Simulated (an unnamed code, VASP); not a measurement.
# Cross-check of Ta8C3N5 between VASP and the unnamed code, part 2 of 3

Aim: how closely do two programs agree when they are given the same cell, functional and k mesh? The cell is taken from a series of runs on this material, whose earlier steps may have relaxed, scaled, displaced or heated it; both programs get it as it stands.

VASP 6.6.1 and the unnamed code.

So far: Set-up; VASP: relaxation of cell and atoms, PBEsol, pair 1.

### Step 3. The unnamed code: relaxation of cell and atoms, PBEsol, pair 1

Level of this step: the unnamed code beside VASP: Kohn-Sham DFT, plane waves, PBEsol (unnamed code).

The unnamed code runs on its PAW soft_1 files.

The same cell, functional, mesh and smearing now go to the unnamed code.

The input, input.yaml:

```yaml
crystal:
  lattice:
    - [0.0, 4.4225, 4.4225]
    - [4.4225, 0.0, 4.4225]
    - [4.4225, 4.4225, 0.0]
  atoms:
    - { symbol: Ta, position: [0.0, 0.0, 0.0] }
    - { symbol: Ta, position: [0.0, 0.0, 0.5] }
    - { symbol: Ta, position: [0.0, 0.5, 0.0] }
    - { symbol: Ta, position: [0.0, 0.5, 0.5] }
    - { symbol: Ta, position: [0.5, 0.0, 0.0] }
    - { symbol: Ta, position: [0.5, 0.0, 0.5] }
    - { symbol: Ta, position: [0.5, 0.5, 0.0] }
    - { symbol: Ta, position: [0.5, 0.5, 0.5] }
    - { symbol: "N", position: [0.25, 0.25, 0.25] }
    - { symbol: "N", position: [0.25, 0.25, 0.75] }
    - { symbol: "N", position: [0.25, 0.75, 0.25] }
    - { symbol: "N", position: [0.25, 0.75, 0.75] }
    - { symbol: "N", position: [0.75, 0.25, 0.25] }
    - { symbol: C, position: [0.75, 0.25, 0.75] }
    - { symbol: C, position: [0.75, 0.75, 0.25] }
    - { symbol: C, position: [0.75, 0.75, 0.75] }
kpoints:
  mp_grid: { grid: [7, 7, 7] }
scf:
  occupations: { method: fermi_dirac, width: 0.05 }
hamiltonian:
  xc: pbesol
  pseudopotentials: { kind: paw, paw: { folder: soft_1 }, xc_functional: pbe }
basis:
  ecutwfc: 600
output:
  forces: true
  stress: true
  write_density: true
  write_potential: true
  elf: true
  volumetric_format: npy
relax:
  f_tol: 0.005
  max_steps: 70
  cell: { stress_tol: 0.02, p_target: 0 }
```

Started as:

```console
> dft run input.yaml --threads 4 --pin off --max-ram 10240MiB --backend cpu --events-out ev --progress --plain --runs-dir out
```

Numbers of over 12 decimals in the logs are rounded to 6 here.

Log:

```text
Engine: dft, aarch64-unknown-linux-gnu
Pseudopotentials: kind: paw
Pseudopotential: Ta, paw, valence charge 13, recommended cutoff 420 eV (normal), soft_1/Ta.paw
Pseudopotential: N, paw, valence charge 5, recommended cutoff 420 eV (normal), soft_1/N.paw
Pseudopotential: C, paw, valence charge 4, recommended cutoff 420 eV (normal), soft_1/C.paw
Functional definition: PBEsol
  exchange = pbesol_x
  correlation = pbesol_c
Crystal: 16 atoms, lattice volume = 172.995 Å³
Basis set: ecut = 600 eV, 5817 PW (Γ), exchange–correlation on 100×100×100 points (8 copies of the dense FFT grid, shifted against one another)
Bands: 87, of which v1, the nominal top of the filled ones, is band 71 counted from 1 (70 counted from 0)
Symmetry: 12 space group operations
Space group: R-3m (ITA 166), of the structure as read, at distance tolerance 5.6e-5 Å
k-points: 44 of 343
Non-local potential: Ta, projectors of the file, l = 0: 3, l = 1: 2, l = 2: 2, l = 3: 1
Non-local potential: N, projectors of the file, l = 0: 2, l = 1: 2, l = 2: 1
Non-local potential: C, projectors of the file, l = 0: 2, l = 1: 2, l = 2: 1
PAW form: soft (Blöchl's): semilocal exchange-correlation on the pseudo side does not see the compensation charge
PAW frozen core: Ta, regenerated for the run's functional, and the local potential with it (the file was generated under x = pbe(κ = 0.804, μ = 0.219515), c = pbe(β = 0.066725))
PAW frozen core: N, regenerated for the run's functional, and the local potential with it (the file was generated under x = pbe(κ = 0.804, μ = 0.219515), c = pbe(β = 0.066725))
PAW frozen core: C, regenerated for the run's functional, and the local potential with it (the file was generated under x = pbe(κ = 0.804, μ = 0.219515), c = pbe(β = 0.066725))
PAW one-centre angular grid: Ta, 590 points (default); XC on 64 Gauss nodes
PAW one-centre angular grid: N, 110 points (default); XC on 64 Gauss nodes
PAW one-centre angular grid: C, 110 points (default); XC on 64 Gauss nodes
Initial density: superposition of atomic densities (chi_scale 0.1, normalization cell, long waves kept (reshape's long-wave potential 0.03 eV rms))
Initial wavefunctions: pseudopotential atomic-orbital guess
Functional: x = pbesol(κ = 0.804, μ = 0.123457), c = pbesol(β = 0.046)
SCF iter   1: F=—  HF=-81113.355210 eV  |F-HF|=—  |Δ(HF+E_count)|=         —  Δρ=8.91e-2  dr2=3.01e1  ethr=3.10e-3  ⟨swp⟩=5.1  Hψ=14320  notcnv=0  defer=12
preconditioner: auto → Kerker (q_TF=auto, 2.637 Å⁻¹)  [metal: Δε(μ)=0.010 eV  Ē_g=9.618 eV  σ=0.050 eV  W_gap=0.05  n_scr=58 (ndim 8)  ℏωp=24.8 eV  f_vac=0.000  D(μ)=5.67/eV (n_scr^D=50)]
SCF iter   2: F=—  HF=-81107.983341 eV  |F-HF|=—  |Δ(HF+E_count)|=    5.37e0  Δρ=3.66e-2  dr2=6.11e0  ethr=3.10e-3  ⟨swp⟩=3.0  Hψ=6769  notcnv=0  defer=214
SCF iter   3: F=—  HF=-81106.812282 eV  |F-HF|=—  |Δ(HF+E_count)|=    1.17e0  Δρ=1.39e-2  dr2=6.59e-1  ethr=3.10e-3  ⟨swp⟩=2.7  Hψ=5658  notcnv=0  defer=214
SCF iter   4: F=—  HF=-81106.634594 eV  |F-HF|=—  |Δ(HF+E_count)|=   1.78e-1  Δρ=3.15e-3  dr2=4.55e-2  ethr=4.67e-4  ⟨swp⟩=2.2  Hψ=6300  notcnv=0  defer=203
SCF iter   5: F=—  HF=-81106.625488 eV  |F-HF|=—  |Δ(HF+E_count)|=   9.11e-3  Δρ=1.47e-3  dr2=3.76e-3  ethr=3.23e-5  ⟨swp⟩=2.0  Hψ=5496  notcnv=0  defer=203
SCF iter   6: F=—  HF=-81106.624591 eV  |F-HF|=—  |Δ(HF+E_count)|=   8.96e-4  Δρ=3.19e-4  dr2=2.01e-4  ethr=2.67e-6  ⟨swp⟩=2.0  Hψ=5422  notcnv=0  defer=203
SCF iter   7: F=—  HF=-81106.624556 eV  |F-HF|=—  |Δ(HF+E_count)|=   3.58e-5  Δρ=7.46e-5  dr2=8.81e-6  ethr=1.43e-7  ⟨swp⟩=2.0  Hψ=5226  notcnv=0  defer=203
SCF iter   8: F=—  HF=-81106.624423 eV  |F-HF|=—  |Δ(HF+E_count)|=   1.33e-4  Δρ=2.71e-5  dr2=1.80e-6  ethr=6.25e-9  ⟨swp⟩=2.0  Hψ=5519  notcnv=0  defer=203
SCF iter   9: F=—  HF=-81106.624422 eV  |F-HF|=—  |Δ(HF+E_count)|=   3.04e-7  Δρ=8.95e-6  dr2=1.59e-7  ethr=1.28e-9  ⟨swp⟩=2.0  Hψ=5320  notcnv=0  defer=203
SCF iter  10: F=-81106.624422 eV  HF=-81106.624422 eV  |F-HF|=1.03e-8  |Δ(HF+E_count)|=   3.54e-8  Δρ=2.51e-6  dr2=1.57e-8  ethr=7.09e-11  ⟨swp⟩=8.0  Hψ=22023  notcnv=0
SCF 1 converged in 10 iterations: F = -81106.624422 eV  dr2 = 1.57e-8
  greatest PAW one-centre occupation: 0.999 electrons in one spin orbital (limit 2), on the Ta atom at site 4 (counted from 0), in its partial waves of l = 0
relax step   1: F+E_penalty+E_count = -81106.62442243 eV  Δ(F+E_penalty+E_count) = +0.000e0 eV  max|allowed force component| = 5.831e-1 eV/Å  Δτ_max = 0.0000 Å  P = -5.331 GPa  Ω = 172.995 Å³  (10 SCF iters, dr2 threshold 1.00e-7 eV, accepted)
Crystal: 16 atoms, lattice volume = 168.843 Å³
Basis set: ecut = 600 eV, 5643 PW (Γ), exchange–correlation on 100×100×100 points (8 copies of the dense FFT grid, shifted against one another)
Initial density: handed on by an earlier stage of this run
Initial wavefunctions: those handed on with the density
[...]
SCF iter   2: F=—  HF=-81106.983155 eV  |F-HF|=—  |Δ(HF+E_count)|=   3.89e-6  Δρ=5.47e-6  dr2=6.96e-9  ethr=1.42e-11  ⟨swp⟩=2.1  Hψ=5367  notcnv=0
SCF iter   3: F=—  HF=-81106.983155 eV  |F-HF|=—  |Δ(HF+E_count)|=   7.44e-9  Δρ=3.62e-7  dr2=6.23e-10  ethr=4.94e-12  ⟨swp⟩=2.6  Hψ=5616  notcnv=0
SCF iter   4: F=—  HF=-81106.983155 eV  |F-HF|=—  |Δ(HF+E_count)|=  5.82e-11  Δρ=2.11e-7  dr2=1.08e-10  ethr=1.00e-12  ⟨swp⟩=2.0  Hψ=4222  notcnv=0
SCF iter   5: F=-81106.983155 eV  HF=-81106.983155 eV  |F-HF|=4.37e-11  |Δ(HF+E_count)|=  1.46e-11  Δρ=4.87e-8  dr2=3.46e-12  ethr=1.00e-12  ⟨swp⟩=6.8  Hψ=17500  notcnv=0
SCF 8 converged in 5 iterations: F = -81106.983155 eV  dr2 = 3.46e-12
relax step   8: F+E_penalty+E_count = -81106.98315484 eV  Δ(F+E_penalty+E_count) = +1.817e-4 eV  max|allowed force component| = 3.636e-4 eV/Å  Δτ_max = 0.0000 Å  P = +0.004 GPa  Ω = 171.294 Å³  stress off target by 4.59e-3 GPa  SCF on the basis re-selected at this cell (its energy is not comparable with the rows above)  (5 SCF iters)
basis re-selected at this cell: Δ(F+E_penalty+E_count) = +1.817e-4 eV, ΔP = -0.000 GPa vs the last step (what re-selecting the basis moved, of the pressure what is left beyond the Pulay correction that the steps carried, after the strain that the cell walked since its last selection, with what the two solves' SCF thresholds leave and, on support functions, any second-order correction that the steps lacked; it is no m [...]
SCF converged after 5 iterations
Free energy (F): -81106.983155 eV
Harris-Foulkes:  -81106.983155 eV  (|F-HF|=4.37e-11)
Internal energy: -81106.947952 eV  (E = F + TS)
E sigma→0 (E₀):  -81106.965553 eV
Entropy (-TS):   -0.035203 eV (-2.200 meV/atom)
Fermi energy:    20.947928 eV
--- Per-component energies (eV) ---
  E_band       = -426.309474
  E_kinetic    = 4070.137092
  E_local      = -4495.643204  (includes V_loc(G=0)·N_el)
  E_nonlocal   = 178.064087
  E_hartree    = 1609.890782
  E_xc         = -2998.509570
  E_vxc        = -2433.956810  (∫ρ·V_xc dr)
  E_paw        = -66355.669822  (= ΣΔE_a)
  E_vpaw       = -964.692548  (= ΣTr[D̂ρ^β])
  E_aug_tail   = 0.000332  (compensation charges beyond the density's cutoff)
  E_ewald      = -13117.131147
  E_core_change = 1.913498  (= ΣΔE_core)
  E_smearing   = -0.035203  (= −TS)
  E_closure    = 0.000000  (closes the sum)
  Σ components = -81106.983155   (vs F -81106.983155, Δ=0.00e0)
--- Forces (eV/Å), atoms counted from 1 ---
  atom   1  Ta     0.00036364     0.00000178     0.00000178
  atom   2  Ta    -0.00000178    -0.00036364     0.00000178
  atom   3  Ta    -0.00000178     0.00000178    -0.00036364
  atom   4  Ta    -0.00011393     0.00011393     0.00011393
  atom   5  Ta     0.00011393    -0.00011393    -0.00011393
  atom   6  Ta     0.00000178    -0.00000178     0.00036364
  atom   7  Ta     0.00000178     0.00036364    -0.00000178
  atom   8  Ta    -0.00036364    -0.00000178    -0.00000178
  atom   9  N      0.00000000    -0.00000000    -0.00000000
  atom  10  N      0.00000000    -0.00000000    -0.00000000
  atom  11  N      0.00000000    -0.00000000    -0.00000000
  atom  12  N      0.00000000    -0.00000000     0.00000000
  atom  13  N      0.00000000     0.00000000     0.00000000
  atom  14  C     -0.00000000     0.00000000     0.00000000
  atom  15  C     -0.00000000     0.00000000     0.00000000
  atom  16  C      0.00000000     0.00000000     0.00000000
  max |Σ_I F_I| component: 8.20e-18 eV/Å
--- Stress (GPa, compression-positive) ---
        0.003858      -0.000365      -0.000365
       -0.000365       0.003858       0.000365
       -0.000365       0.000365       0.003858
  P = ⅓ Tr σ = 0.0039 GPa (0.039 kbar)
--- Band table (eV; the first three rows and the last of 44) ---
  k-point 0: bands = [... 67 lower, 19.0956, 19.0956, 19.1484, 21.2627, 21.2627, 23.1254, 23.1446, 23.1446, ... 12 higher]
  k-point 1: bands = [... 67 lower, 19.3394, 19.3566, 19.5471, 21.7846, 21.8186, 22.4210, 22.5423, 22.5708, ... 12 higher]
  k-point 2: bands = [... 67 lower, 19.7240, 19.7853, 19.9505, 21.1941, 21.3102, 21.4381, 21.8473, 22.1843, ... 12 higher]
  k-point 43: bands = [... 67 lower, 19.7516, 20.2025, 20.3145, 20.4131, 20.6807, 20.7113, 21.6652, 21.8222, ... 12 higher]
--- Relaxed structure (7 steps of the walk, 7 accepted, 1 SCFs on fresh bases) ---
  F+E_penalty+E_count = -81106.98315484 eV   max|allowed force component| = 3.636e-4 eV/Å   (the final SCF, on the basis selected at the relaxed cell)
  cell:  # Å, volume = 171.2936 Å³
    - [-0.00849797, 4.412207, 4.412207]
    - [4.403709, -2.6020852139652106e-18, 4.403709]
    - [4.403709, 4.403709, 0.0]
  atoms:
    - { symbol: Ta, position: [-0.012671, 5.0753566359223144e-5, 5.0753566359223144e-5] }
    - { symbol: Ta, position: [-0.012671, 5.07535663592483e-5, 0.512570] }
    - { symbol: Ta, position: [-0.012671, 0.512570, 5.075356635925177e-5] }
    - { symbol: Ta, position: [-0.014726, 0.504909, 0.504909] }
    - { symbol: Ta, position: [0.514726, -0.00490861, -0.00490861] }
    - { symbol: Ta, position: [0.512671, -0.012570, 0.499949] }
    - { symbol: Ta, position: [0.512671, 0.499949, -0.012570] }
    - { symbol: Ta, position: [0.512671, 0.499949, 0.499949] }
    - { symbol: N, position: [0.250000, 0.250000, 0.250000] }
    - { symbol: N, position: [0.250000, 0.250000, 0.75] }
    - { symbol: N, position: [0.250000, 0.75, 0.250000] }
    - { symbol: N, position: [0.250000, 0.75, 0.750000] }
    - { symbol: N, position: [0.750000, 0.250000, 0.250000] }
    - { symbol: C, position: [0.75, 0.250000, 0.750000] }
    - { symbol: C, position: [0.75, 0.750000, 0.25] }
    - { symbol: C, position: [0.75, 0.750000, 0.750000] }
```

Together with any earlier pass of the relaxation (not shown), it took 2.8 min on 4 threads of Arm Neoverse V1, shared host.

### Step 4. Comparison

Known differences besides the potentials themselves: the data sets hold 141 valence electrons in the unnamed code (on its PAW soft_1 files) and 125 in VASP; the unnamed code makes its cores anew for this functional, VASP keeps those of its PBE data sets; the unnamed code adds a Pulay correction to the stress that steers its cell, VASP none. Total energies have different zeros and are not compared.

The two programs side by side:

| quantity | unnamed code | VASP | difference |
| --- | --- | --- | --- |
| volume (Å³) | 171.29 | 171.79 | -0.29 % |
| edge a after relaxation, in the typed setting (Å) | 6.240 | 6.246 | -0.10 % |
| edge b after relaxation, in the typed setting (Å) | 6.228 | 6.234 | -0.09 % |

(Part 2 of 3 ends here.)

[Lines on the potential files, build, host, timing and source positions are cut from VASP's logs without a mark.]

[Logs are printed without paths, hosts, clocks, repeated set-up lines and the standing remarks that a program may print on its own settings, such as how far it seeks lower states.]

[Hosts, paths, dates, database ids (printed as entryN), source tags and the programs' standing remarks are cut or masked in the printed files.]

[VASP runs that did not converge can be left out without a line of their own.]
